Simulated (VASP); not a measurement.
```
Ni
1.0
    2.48615     0.00000     0.00000
    0.00000     3.51595     0.00000
    0.00000     0.00000    24.92732
Ni
8
Direct
  0.50000   0.50000   0.32951
  0.00000   0.00000   0.37402
  0.50000   0.50000   0.42517
  0.00000   0.00000   0.47561
  0.50000   0.50000   0.52439
  0.00000   0.00000   0.57483
  0.50000   0.50000   0.62598
  0.00000   0.00000   0.67049
```
Starting moments (μB, in the order of the record's atoms Ni Ni Ni Ni Ni Ni Ni Ni): 0.8 0.8 0.8 0.8 0.8 0.8 0.8 0.8.

Calculation: PBE GGA, VASP's PBE PAW potentials (set 64) (plane waves; VASP). Run with PREC = Normal, 400 eV cut-off, 11×8×1 Γ-centred mesh, first-order Methfessel-Paxton smearing of 0.10 eV, potentials Ni.

Predict the cell moment, energy per atom (σ→0), band gap (on the k-mesh) with the smallest direct gap where there is one.

```
Property                                                     Value
------------------------  ----------------------------------------
band gap (on the k-mesh)  none (metal, semimetal or under 0.01 eV)
cell moment                                                5.16 μB
energy per atom (σ→0)                               -5.164 eV/atom
```

Give the moment on each site (PAW-sphere projection).

```tsv
site	moment (μB)
Ni1	0.74
Ni2	0.61
Ni3	0.66
Ni4	0.61
Ni5	0.61
Ni6	0.66
Ni7	0.61
Ni8	0.74
```

The absolute energy has meaning only against runs of the same code, potentials and settings.

The cell is a thin slab with vacuum, built from Ni (fcc): (110) face.
